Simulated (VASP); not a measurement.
# Ca33S32 (a cell with a defect) in VASP: single point with PBEsol

Aim: the single point of Ca33S32 (a cell with a defect) with PBEsol.

Program: VASP 6.6.1. These are calculated values, not measurements. Logs are shortened: lines on timing, memory, paths and dates and some standing lists are left out, and cuts for length are marked.

## 1. The cell of the first run

The cell holds a defect, 65 atoms: a = 11.266 Å, b = 11.266 Å, c = 11.266 Å, α = 90.00°, β = 90.00°, γ = 90.00°.

## 2. Single point, PBEsol

Input file INCAR:

```
SYSTEM = Ca33S32
PREC = Accurate
ENCUT = 400
EDIFF = 1E-6
ISMEAR = -1
SIGMA = 0.05
LREAL = Auto
LASPH = .True.
NELM = 120
ALGO = Normal
ISIF = 2
LWAVE = .False.
LCHARG = .True.
GGA = PS
LELF = .True.
LVHAR = .True.
ISYM = -1
NBANDS = 299
GGA_COMPAT = .False.
```

Input file KPOINTS:

```
explicit points
1
Reciprocal
  0.25000000   0.25000000   0.25000000 1
```

Input file POSCAR:

```
Ca33S32
1.0
   11.2664380000      0.0000000000      0.0000000000
    0.0000000000     11.2664380000      0.0000000000
    0.0000000000      0.0000000000     11.2664380000
S Ca
32 33
Direct
    0.2505200000      0.0009030000      0.9975130000
    0.2490990000      0.9950400000      0.4972530000
    0.2490700000      0.5012690000      0.0030700000
    0.2466200000      0.5039820000      0.4947830000
    0.7500080000      0.0001570000      0.9981290000
    0.7495410000      0.0006840000      0.4986060000
    0.7494250000      0.4995760000      0.9973860000
    0.7551820000      0.5011580000      0.4970740000
    0.0013670000      0.2501530000      0.9975020000
    0.9954320000      0.2486800000      0.4972460000
    0.0006630000      0.7496350000      0.9981860000
    0.0011000000      0.7491440000      0.4986670000
    0.5017400000      0.2486790000      0.0030830000
    0.5043640000      0.2461860000      0.4947650000
    0.5000840000      0.7490500000      0.9974610000
    0.5015670000      0.7547620000      0.4971570000
    0.0003760000      0.0000530000      0.2486530000
    0.0007860000      0.0003290000      0.7484130000
    0.0010250000      0.4995200000      0.2492240000
    0.9951960000      0.5006250000      0.7497760000
    0.4998440000      0.0006780000      0.2491880000
    0.5011000000      0.9947600000      0.7497350000
    0.5014080000      0.5010740000      0.2434200000
    0.5041200000      0.5036960000      0.7520980000
    0.2491500000      0.2486970000      0.2431190000
    0.2466340000      0.2462190000      0.7509640000
    0.2508880000      0.7490900000      0.2487970000
    0.2494660000      0.7547690000      0.7490110000
    0.7495580000      0.2504640000      0.2488380000
    0.7551290000      0.2491670000      0.7490470000
    0.7502350000      0.7498010000      0.2479960000
    0.7497420000      0.7494330000      0.7474070000
    0.0002170000      0.9998350000      0.9985520000
    0.9972900000      0.9968890000      0.4983310000
    0.9972870000      0.5000240000      0.0013310000
    0.9993320000      0.5003050000      0.4981350000
    0.5003930000      0.9969070000      0.0013090000
    0.5007080000      0.9989040000      0.4980980000
    0.5004740000      0.5000870000      0.9991670000
    0.5211670000      0.5207760000      0.4771630000
    0.2502130000      0.2497500000      0.9988820000
    0.2291740000      0.2288010000      0.4774690000
    0.2501490000      0.7531150000      0.0011820000
    0.2498960000      0.7509890000      0.4979480000
    0.7535570000      0.2496700000      0.0012080000
    0.7513860000      0.2494890000      0.4979980000
    0.7505620000      0.7500800000      0.9982180000
    0.7533420000      0.7529420000      0.4980180000
    0.2500920000      0.9967760000      0.2453090000
    0.2497540000      0.9988430000      0.7486670000
    0.2500710000      0.5000450000      0.2475400000
    0.2291770000      0.5207000000      0.7689060000
    0.7504970000      0.9998880000      0.2482420000
    0.7531590000      0.9970960000      0.7483610000
    0.7535160000      0.5001280000      0.2451710000
    0.7512800000      0.5004030000      0.7484030000
    0.9972140000      0.2497620000      0.2452790000
    0.9992290000      0.2493020000      0.7486470000
    0.0003270000      0.7501530000      0.2482720000
    0.9974350000      0.7526990000      0.7483980000
    0.5005170000      0.2497090000      0.2475320000
    0.5210690000      0.2287300000      0.7689150000
    0.5005730000      0.7531460000      0.2452330000
    0.5007190000      0.7508440000      0.7484550000
    0.3756090000      0.3751770000      0.6230710000
```

Potentials or basis: VASP PAW PBE potentials, release 64 (S, Ca_sv).

Started as:

```bash
$ cat potpaw_PBE.64/S/POTCAR potpaw_PBE.64/Ca_sv/POTCAR > POTCAR
$ mpirun -np 1 vasp_std > vasp.out
```

OUTCAR:

```text
SYSTEM = Ca33S32
   PREC = Accurate
   ENCUT = 400
   EDIFF = 1E-6
   ISMEAR = -1
   LREAL = Auto
   LASPH = .True.
   NELM = 120
   ISIF = 2
   GGA = PS
   ISYM = -1

 ion  position               nearest neighbor table
   1  0.251  0.001  0.998-  43 2.79  49 2.79  41 2.80  50 2.80  37 2.82  33 2.82
   2  0.249  0.995  0.497-  42 2.65  44 2.75  50 2.83  38 2.84  34 2.84  49 2.84
   3  0.249  0.501  0.003-  52 2.66  51 2.75  39 2.83  41 2.83  35 2.84  43 2.84
   4  0.247  0.504  0.495-  65 2.51  44 2.78  51 2.79  36 2.79
   5  0.750  0.000  0.998-  45 2.81  37 2.81  54 2.81  47 2.82  53 2.82  33 2.82
   6  0.750  0.001  0.499-  48 2.79  34 2.79  46 2.80  38 2.80  54 2.81  53 2.82
   7  0.749  0.500  0.997-  55 2.79  35 2.79  39 2.80  56 2.81  45 2.82  47 2.82
   8  0.755  0.501  0.497-  40 2.66  36 2.75  56 2.83  46 2.84  48 2.84  55 2.84
   9  0.001  0.250  0.998-  57 2.79  45 2.79  41 2.80  58 2.80  35 2.82  33 2.82
  10  0.995  0.249  0.497-  42 2.65  46 2.75  58 2.83  36 2.84  34 2.84  57 2.84
  11  0.001  0.750  0.998-  43 2.81  35 2.81  60 2.81  59 2.82  47 2.82  33 2.82
  12  0.001  0.749  0.499-  34 2.79  48 2.79  44 2.80  36 2.80  60 2.81  59 2.82
  13  0.502  0.249  0.003-  62 2.66  61 2.75  39 2.83  41 2.83  37 2.84  45 2.84
  14  0.504  0.246  0.495-  65 2.51  46 2.78  61 2.79  38 2.79
  15  0.500  0.749  0.997-  63 2.79  37 2.79  39 2.80  64 2.81  43 2.82  47 2.82
  16  0.502  0.755  0.497-  40 2.65  38 2.75  64 2.83  44 2.84  48 2.84  63 2.84
  17  0.000  0.000  0.249-  34 2.81  57 2.81  49 2.81  53 2.82  59 2.82  33 2.82
  18  0.001  0.000  0.748-  54 2.79  60 2.79  50 2.81  58 2.81  34 2.82  33 2.82
  19  0.001  0.500  0.249-  55 2.79  35 2.79  36 2.80  51 2.81  57 2.81  59 2.82
  20  0.995  0.501  0.750-  52 2.65  56 2.75  58 2.83  35 2.83  36 2.84  60 2.84
  21  0.500  0.001  0.249-  63 2.79  37 2.79  38 2.80  61 2.81  49 2.81  53 2.82
  22  0.501  0.995  0.750-  62 2.65  64 2.75  50 2.83  37 2.83  38 2.84  54 2.84
[... 24 lines left out ...]
  47  0.751  0.750  0.998-  31 2.81   5 2.82  11 2.82  15 2.82   7 2.82  32 2.83
  48  0.753  0.753  0.498-   6 2.79  12 2.79  32 2.81  31 2.82  16 2.84   8 2.84
  49  0.250  0.997  0.245-  27 2.79   1 2.79  17 2.81  21 2.81  25 2.84   2 2.84
  50  0.250  0.999  0.749-  28 2.75  26 2.79   1 2.80  18 2.81  22 2.83   2 2.83
  51  0.250  0.500  0.248-   3 2.75   4 2.79  27 2.81  19 2.81  23 2.83  25 2.83
  52  0.229  0.521  0.769-  20 2.65  28 2.66   3 2.66  65 2.85
  53  0.750  1.000  0.248-  17 2.82  31 2.82   5 2.82   6 2.82  29 2.82  21 2.82
  54  0.753  0.997  0.748-  18 2.79  32 2.79   5 2.81   6 2.81  22 2.84  30 2.84
  55  0.754  0.500  0.245-  19 2.79   7 2.79  31 2.81  29 2.81   8 2.84  23 2.84
  56  0.751  0.500  0.748-  20 2.75  24 2.79   7 2.81  32 2.81  30 2.83   8 2.83
  57  0.997  0.250  0.245-  29 2.79   9 2.79  17 2.81  19 2.81  25 2.84  10 2.84
  58  0.999  0.249  0.749-  30 2.75  26 2.79   9 2.80  18 2.81  20 2.83  10 2.83
  59  0.000  0.750  0.248-  17 2.82  11 2.82  31 2.82  12 2.82  27 2.82  19 2.82
  60  0.997  0.753  0.748-  18 2.79  32 2.79  12 2.81  11 2.81  28 2.84  20 2.84
  61  0.501  0.250  0.248-  13 2.75  14 2.79  21 2.81  29 2.81  23 2.83  25 2.83
  62  0.521  0.229  0.769-  22 2.65  30 2.66  13 2.66  65 2.85
  63  0.501  0.753  0.245-  21 2.79  15 2.79  31 2.81  27 2.81  16 2.84  23 2.84
  64  0.501  0.751  0.748-  22 2.75  24 2.79  15 2.81  32 2.81  28 2.83  16 2.83
  65  0.376  0.375  0.623-  26 2.51  14 2.51  24 2.51   4 2.51  40 2.84  62 2.85  52 2.85  42 2.85

IMPORTANT INFORMATION: All symmetrisations will be switched off!
NOSYMM: (Re-)initialisation of all symmetry stuff for point group C_1.

----------------------------------------------------------------------------------------

                                     Primitive cell

  volume of cell :    1430.0786

  direct lattice vectors                    reciprocal lattice vectors
    11.266438000  0.000000000  0.000000000     0.088759198  0.000000000  0.000000000
     0.000000000 11.266438000  0.000000000     0.000000000  0.088759198  0.000000000
     0.000000000  0.000000000 11.266438000     0.000000000  0.000000000  0.088759198

  length of vectors
    11.266438000 11.266438000 11.266438000     0.088759198  0.088759198  0.088759198

  position of ions in fractional coordinates (direct lattice)
     0.250520000  0.000903000  0.997513000
     0.249099000  0.995040000  0.497253000
     0.249070000  0.501269000  0.003070000
     0.246620000  0.503982000  0.494783000
     0.750008000  0.000157000  0.998129000
     0.749541000  0.000684000  0.498606000
[... 57 lines left out ...]
     0.500719000  0.750844000  0.748455000
     0.375609000  0.375177000  0.623071000

  ion indices of the primitive-cell ions
   primitive index   ion index
                 1           1
                 2           2
                 3           3
                 4           4
                 5           5
                 6           6
[... 57 lines left out ...]
                64          64
                65          65

----------------------------------------------------------------------------------------

 KPOINTS: explicit points

Read explicit list of k-points.

 Found      1 k-points:

 Following reciprocal coordinates:
            Coordinates               Weight
  0.250000  0.250000  0.250000      1.000000
   k-points           NKPTS =      1   k-points in BZ     NKDIM =      1   number of bands    NBANDS=    299
   number of dos      NEDOS =    301   number of ions     NIONS =     65
   total plane-waves  NPLWV = 512000
   dimension x,y,z NGX =    80 NGY =   80 NGZ =   80
   dimension x,y,z NGXF=   160 NGYF=  160 NGZF=  160
   ions per type =              32  33
   NGX,Y,Z   is equivalent  to a cutoff of  11.80, 11.80, 11.80 a.u.
   NGXF,Y,Z  is equivalent  to a cutoff of  23.61, 23.61, 23.61 a.u.
 SYSTEM =  Ca33S32
   PREC   = accura    normal or accurate (medium, high low for compatibility)
   ISTART =      0    job   : 0-new  1-cont  2-samecut
   ICHARG =      2    charge: 1-file 2-atom 10-const
   ISPIN  =      1    spin polarized calculation?
   LNONCOLLINEAR =      F non collinear calculations
   LSORBIT =      F    spin-orbit coupling
   LASPH  =      T    aspherical Exc in radial PAW
   ENCUT  =  400.0 eV  29.40 Ry    5.42 a.u.  18.37 18.37 18.37*2*pi/ulx,y,z
   NELM   =    120;   NELMIN=  2; NELMDL= -5     # of ELM steps
   EDIFF  = 0.1E-05   stopping-criterion for ELM
   LREAL  =      T    real-space projection
   EDIFFG = 0.1E-04   stopping-criterion for IOM
   NSW    =      0    number of steps for IOM
   IBRION =     -1    ionic relax: 0-MD 1-quasi-New 2-CG
   NFREE  =      0    steps in history (QN), initial steepest desc. (CG)
   ISIF   =      2    stress and relaxation
   ISYM   =     -1    0-nonsym 1-usesym 2-fastsym
   POTIM  = 0.5000    time-step for ionic-motion
   TEBEG  =    0.0;   TEEND  =   0.0 temperature during run
   PSTRESS=    0.0 pullay stress
   NELECT =     522.0000    total number of electrons
   NUPDOWN=      -1.0000    fix difference up-down
   EMIN   =  10.00;   EMAX   =-10.00  energy-range for DOS
   EFERMI =   0.00;   METHOD = LEGACY
   ISMEAR =    -1;   SIGMA  =   0.05  broadening in eV -4-tet -1-fermi 0-gaus
   EFERMI_NEDOS =   21; number of points for ismear=-14 and -15
   IALGO  =     38    algorithm
   IMIX   =      4    mixing-type and parameters
     AMIX     =   0.40;   BMIX     =  1.00
     AMIX_MAG =   1.60;   BMIX_MAG =  1.00
  volume/ion in A,a.u.               =      22.00       148.47
  Fermi-wavevector in a.u.,A,eV,Ry     =   1.169980  2.210941 18.624372  1.368853
  Thomas-Fermi vector in A             =   2.306445
   LORBIT       =      0    0 simple, 1 ext, 2 COOP (PROOUT), +10 PAW based schemes
   GGA     = PS    functional components
   LHFCALC =     F    Hartree Fock is set to
   AEXX    =    0.0000 exact exchange contribution
   IVDW    =     0    specifies the selected vdW correction
   LEPSILON=     F    determine dielectric tensor
   LRPA    =     F    only Hartree local field effects (RPA)
 non-spin polarized calculation
  energy-cutoff  :      400.00
  volume of cell :     1430.08
 maximum number of plane-waves:     25944
 NGX is ok and might be reduce to    80
   NGX = 37   NGY = 37   NGZ = 37

 number of electron     522.0000009 magnetization

 Free energy of the ion-electron system (eV)
  ---------------------------------------------------
  ext. energy  EPLUGINS =         0.00000000
  ---------------------------------------------------
  free energy    TOTEN  =      -347.24087670 eV

  energy without entropy =     -347.06603585  energy(sigma->0) =     -347.15345628

 E-fermi :   5.5186     XC(G=0):  -9.7223

 val. band max:        2.7128243120   @ k =   0.2500   0.2500   0.2500
 cond. band min:       5.5291106014   @ k =   0.2500   0.2500   0.2500
 fundamental gap:      2.8162862894
 Fermi energy:         5.5186054776

 k-point     1 :       0.2500    0.2500    0.2500
  band No.  band energies     occupation
      1     -36.2189      2.00000
      2     -36.1680      2.00000
      3     -36.1668      2.00000
      4     -36.1657      2.00000
      5     -35.9718      2.00000
      6     -35.7882      2.00000
[... 265 lines left out ...]
    272       6.7159      0.00000
    273       6.7169      0.00000
 [bands above 273 left out]

------------------------ aborting loop because EDIFF is reached ----------------------------------------

  FORCE on cell =-STRESS in cart. coord.  units (eV):
  Direction    XX          YY          ZZ          XY          YZ          ZX
  --------------------------------------------------------------------------------------
  -------------------------------------------------------------------------------------
  Total       12.9339440     12.9445311     12.6903478     -0.2215477     -0.2682202     -0.2665194
  in kB       14.4904431     14.5023042     14.2175320     -0.2482093     -0.3004985     -0.2985929
  external PRESSURE =      14.4034264 kB  Pullay stress =       0.0000000 kB

 VOLUME and BASIS-vectors are now :
 -----------------------------------------------------------------------------
  energy-cutoff  :      400.00
  volume of cell :     1430.08
      direct lattice vectors                 reciprocal lattice vectors
    11.266438000  0.000000000  0.000000000     0.088759198  0.000000000  0.000000000
     0.000000000 11.266438000  0.000000000     0.000000000  0.088759198  0.000000000
     0.000000000  0.000000000 11.266438000     0.000000000  0.000000000  0.088759198

 POSITION                                       TOTAL-FORCE (eV/Angst)
 -----------------------------------------------------------------------------------
      2.82247      0.01017     11.23842         0.005333      0.000173     -0.007787
      2.80646     11.21056      5.60227         0.005468     -0.003065     -0.000414
      2.80613      5.64752      0.03459         0.015644     -0.015079     -0.002662
      2.77853      5.67808      5.57444         0.007666     -0.019563      0.011778
      8.44992      0.00177     11.24536         0.006481     -0.003911     -0.002397
      8.44466      0.00771      5.61751        -0.007356      0.006757      0.001420
[... 57 lines left out ...]
      5.64132      8.45934      8.43242         0.001860      0.013101      0.004990
      4.23178      4.22691      7.01979        -0.000912      0.000764     -0.011130
 -----------------------------------------------------------------------------------
    total drift:                               -0.004405      0.000881      0.019284

  FREE ENERGIE OF THE ION-ELECTRON SYSTEM (eV)
  ---------------------------------------------------
  free  energy   TOTEN  =      -347.2408767013 eV

  energy  without entropy=     -347.0660358529  energy(sigma->0) =     -347.15345628
```

Run time: 31 min. Hardware: 1 thread of Intel Xeon 8259CL, shared host; peak memory 1.1 GiB.

Results:

```
Free energy            : -347.2409 eV
Pressure               : 1.4 GPa
Largest force          : 0.028 eV/Å
Band gap on the k mesh : zero (filled and empty bands touch)
```

Forces in eV/Å, atoms in the order of the input:
```
S    0.005  0.000 -0.008
S    0.005 -0.003  0.000
S    0.016 -0.015 -0.003
S    0.008 -0.020  0.012
S    0.006 -0.004 -0.002
S   -0.007  0.007  0.001
S    0.003 -0.001 -0.002
S   -0.001 -0.008  0.009
S   -0.002  0.003 -0.008
S   -0.003  0.007  0.000
S   -0.008  0.004 -0.005
S    0.006 -0.008 -0.001
S   -0.017  0.015 -0.003
S   -0.018  0.008  0.012
S   -0.005  0.001 -0.005
S   -0.009  0.000  0.006
S    0.004  0.002 -0.001
S    0.010  0.012 -0.014
S    0.009  0.007 -0.002
S    0.006  0.010 -0.022
S    0.010  0.007  0.000
S    0.006  0.007 -0.020
S   -0.003 -0.006 -0.013
S   -0.016 -0.015 -0.015
S    0.003  0.005  0.020
S    0.006  0.006  0.024
S   -0.010 -0.005  0.019
S   -0.002 -0.007  0.013
S   -0.008 -0.010  0.017
S   -0.005 -0.007  0.011
S    0.001  0.002  0.018
S   -0.008 -0.013  0.021
Ca  -0.007 -0.008  0.010
Ca  -0.006 -0.006 -0.004
Ca   0.001  0.002  0.009
Ca  -0.014 -0.006 -0.001
Ca   0.004  0.000  0.010
Ca  -0.005 -0.013  0.000
Ca   0.007  0.006  0.022
Ca   0.012  0.010 -0.006
Ca  -0.005 -0.004  0.015
Ca   0.008  0.006 -0.013
Ca  -0.002 -0.005 -0.001
Ca   0.007  0.016 -0.012
Ca  -0.005 -0.001 -0.002
Ca   0.015  0.007 -0.014
Ca   0.002  0.004  0.000
Ca   0.004  0.004 -0.019
Ca  -0.003  0.003 -0.005
Ca   0.002 -0.011 -0.002
Ca  -0.004  0.008 -0.027
Ca  -0.005  0.005  0.007
Ca   0.000 -0.002 -0.008
Ca   0.004 -0.003  0.008
Ca  -0.008  0.004  0.001
Ca   0.011 -0.001  0.005
Ca   0.002 -0.005 -0.004
Ca  -0.010  0.003  0.000
Ca  -0.003 -0.001 -0.007
Ca  -0.002  0.006  0.007
Ca   0.006 -0.005 -0.026
Ca   0.007 -0.004  0.008
Ca   0.003 -0.008 -0.001
Ca   0.002  0.013  0.005
Ca  -0.001  0.001 -0.011
```

Caveat: the PAW data sets were made with another functional, which shifts forces and pressure a little.

The gap in the log of VASP goes by the Fermi energy; the results here count the filled bands.